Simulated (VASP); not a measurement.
Runs of VASP 6.6.1 on Nb2NF2. The cell holds a slab with vacuum, 5 atoms: a = 3.104 Å, b = 3.104 Å, c = 34.000 Å, α = 90.00°, β = 90.00°, γ = 120.00°. The cell was built by a generator and needn't be a form met in nature.

```tsv
cell	k mesh	further INCAR settings	mesh quality	gap on the mesh (eV)	largest force (eV/Å)
P-3m1, 56.74 Å³/atom	6 × 6 × 1	ALGO = Fast; EDIFF = 1e-06; NBANDS = 30	coarse	none	5.38
P-3m1, 56.74 Å³/atom	9 × 9 × 1	ALGO = Fast; EDIFF = 1e-07; NBANDS = 30	not flagged	none	5.64
P-3m1, 62.46 Å³/atom	12 × 12 × 1	ALGO = Fast; EDIFF = 1e-07; NBANDS = 30	not flagged	none	0.03
P-3m1, 62.46 Å³/atom	9 × 9 × 1	ALGO = Fast; EDIFF = 1e-07; NBANDS = 30	not flagged	none	(a)
P-3m1, 62.26 Å³/atom	12 × 12 × 1	ALGO = Fast; EDIFF = 1e-06; NBANDS = 30	not flagged	none	0.03
```

Alike in all rows: task single point; level PBE+D3(BJ); potentials or basis VASP PAW PBE potentials, release 64 (Nb_sv, N, F); no spin polarisation; cutoff (eV) 520; smearing gaussian 0.1 eV.

Q: Fill in the values left out.

A: (a) 0.02.

Caveats: some runs use coarse meshes; an odd number of electrons without spin polarisation forces a metal; a magnetic or distorted state may lie lower.

A k mesh can miss the band edges, and the runs leave out spin-orbit coupling on Nb.

A gap of «none» marks a metal or a gap under the smearing width.

Timing: 5 timed runs behind this (PBE+D3(BJ) single point; inputs of 5 atoms) took 5.6 to 19 min of wall time each (median 12 min), on one MPI rank of Intel Xeon Platinum 8175M (Skylake/Cascade Lake). Launch command: `mpirun -np 1 vasp_std > vasp.out`. The hosts were shared, so the times are rough.
